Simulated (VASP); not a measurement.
A convergence study with VASP on PbF2 (fluorite): a few settings are varied, all else stays as given below, so the limit is that of these other settings. The cell's lengths are 1 % over those of the tabulated start and one atom is moved, so it is off equilibrium.

```yaml
crystal:
  lattice:
    - [0.00000, 2.99970, 2.99970]
    - [2.99970, 0.00000, 2.99970]
    - [2.99970, 2.99970, 0.00000]
  atoms:
    - { symbol: Pb, position: [0.00000, 0.00000, 0.00000] }
    - { symbol: F, position: [0.25000, 0.25000, 0.25000] }
    - { symbol: F, position: [0.73990, 0.76010, 0.76010] }
```

Computed with PBE GGA, VASP's PBE PAW potentials (set 64) (plane waves; VASP). The last row used: 900 eV cut-off, 5×5×5 Γ-centred mesh, Gaussian smearing of 0.050 eV, potentials Pb_d F_h.

Gaps are read on the run's mesh, which can miss a band edge. Energies of different potentials or hybrids have different zeros.

```json
[
 {"setting": "ENCUT = 300, POTCAR Pb_d F", "E (eV/atom)": "?", "pressure (GPa)": "?", "largest force (eV/Å)": "?", "gap on the mesh (eV)": "?", "plane waves": "643"},
 {"setting": "ENCUT = 400, POTCAR Pb_d F", "E (eV/atom)": "-4.7930", "pressure (GPa)": "-6.82", "largest force (eV/Å)": "0.132", "gap on the mesh (eV)": "4.503", "plane waves": "990"},
 {"setting": "ENCUT = 520, POTCAR Pb_d F", "E (eV/atom)": "-4.7823", "pressure (GPa)": "-0.11", "largest force (eV/Å)": "0.136", "gap on the mesh (eV)": "4.484", "plane waves": "1470"},
 {"setting": "ENCUT = 700, POTCAR Pb_d F", "E (eV/atom)": "-4.7848", "pressure (GPa)": "-0.19", "largest force (eV/Å)": "0.137", "gap on the mesh (eV)": "4.487", "plane waves": "2288"},
 {"setting": "ENCUT = 900, POTCAR Pb_d F", "E (eV/atom)": "-4.7854", "pressure (GPa)": "0.11", "largest force (eV/Å)": "0.136", "gap on the mesh (eV)": "4.487", "plane waves": "3335"},
 {"setting": "ENCUT = 300, POTCAR Pb F", "E (eV/atom)": "-4.8992", "pressure (GPa)": "-50.24", "largest force (eV/Å)": "0.120", "gap on the mesh (eV)": "4.619", "plane waves": "643"},
 {"setting": "ENCUT = 400, POTCAR Pb F", "E (eV/atom)": "-4.8386", "pressure (GPa)": "-8.50", "largest force (eV/Å)": "0.125", "gap on the mesh (eV)": "4.487", "plane waves": "990"},
 {"setting": "ENCUT = 520, POTCAR Pb F", "E (eV/atom)": "-4.8282", "pressure (GPa)": "-1.79", "largest force (eV/Å)": "0.129", "gap on the mesh (eV)": "4.468", "plane waves": "1470"},
 {"setting": "ENCUT = 700, POTCAR Pb F", "E (eV/atom)": "-4.8309", "pressure (GPa)": "-1.91", "largest force (eV/Å)": "0.130", "gap on the mesh (eV)": "4.471", "plane waves": "2288"},
 {"setting": "ENCUT = 900, POTCAR Pb F", "E (eV/atom)": "-4.8314", "pressure (GPa)": "-1.63", "largest force (eV/Å)": "0.130", "gap on the mesh (eV)": "4.472", "plane waves": "3335"},
 {"setting": "ENCUT = 300, POTCAR Pb_d F_s", "E (eV/atom)": "-4.7789", "pressure (GPa)": "-2.59", "largest force (eV/Å)": "0.138", "gap on the mesh (eV)": "4.491", "plane waves": "643"},
 {"setting": "ENCUT = 400, POTCAR Pb_d F_s", "E (eV/atom)": "-4.7798", "pressure (GPa)": "-0.04", "largest force (eV/Å)": "0.138", "gap on the mesh (eV)": "4.480", "plane waves": "990"},
 {"setting": "ENCUT = 520, POTCAR Pb_d F_s", "E (eV/atom)": "?", "pressure (GPa)": "?", "largest force (eV/Å)": "0.138", "gap on the mesh (eV)": "4.484", "plane waves": "1470"},
 {"setting": "ENCUT = 700, POTCAR Pb_d F_s", "E (eV/atom)": "-4.7826", "pressure (GPa)": "0.16", "largest force (eV/Å)": "0.138", "gap on the mesh (eV)": "4.484", "plane waves": "2288"},
 {"setting": "ENCUT = 900, POTCAR Pb_d F_s", "E (eV/atom)": "-4.7827", "pressure (GPa)": "0.17", "largest force (eV/Å)": "0.138", "gap on the mesh (eV)": "4.484", "plane waves": "3335"},
 {"setting": "ENCUT = 300, POTCAR Pb_d F_h", "E (eV/atom)": "-1.9156", "pressure (GPa)": "-302.37", "largest force (eV/Å)": "0.149", "gap on the mesh (eV)": "3.718", "plane waves": "643"},
 {"setting": "ENCUT = 400, POTCAR Pb_d F_h", "E (eV/atom)": "-3.4637", "pressure (GPa)": "-187.74", "largest force (eV/Å)": "0.046", "gap on the mesh (eV)": "4.160", "plane waves": "990"},
 {"setting": "ENCUT = 520, POTCAR Pb_d F_h", "E (eV/atom)": "-4.5178", "pressure (GPa)": "-78.03", "largest force (eV/Å)": "0.181", "gap on the mesh (eV)": "4.414", "plane waves": "1470"},
 {"setting": "ENCUT = 700, POTCAR Pb_d F_h", "E (eV/atom)": "-4.7722", "pressure (GPa)": "-13.18", "largest force (eV/Å)": "0.148", "gap on the mesh (eV)": "4.482", "plane waves": "2288"},
 {"setting": "ENCUT = 900, POTCAR Pb_d F_h", "E (eV/atom)": "-4.7864", "pressure (GPa)": "-0.50", "largest force (eV/Å)": "0.137", "gap on the mesh (eV)": "4.487", "plane waves": "3335"}
]
```

Task: Some entries are withheld; supply them.

Result: 
- ENCUT = 520, POTCAR Pb_d F_s, E (eV/atom): -4.7821
- ENCUT = 520, POTCAR Pb_d F_s, pressure (GPa): -0.08
- ENCUT = 300, POTCAR Pb_d F, E (eV/atom): -4.8555
- ENCUT = 300, POTCAR Pb_d F, pressure (GPa): -48.85
- ENCUT = 300, POTCAR Pb_d F, largest force (eV/Å): 0.134
- ENCUT = 300, POTCAR Pb_d F, gap on the mesh (eV): 4.635

Left out are rungs that failed or repeat a setting and relaxations that didn't move; long series are thinned to 24 rows.

The compound is PbF2 in the fluorite structure, the β form. The cell was not relaxed at this level, it is distorted from the ideal structure.
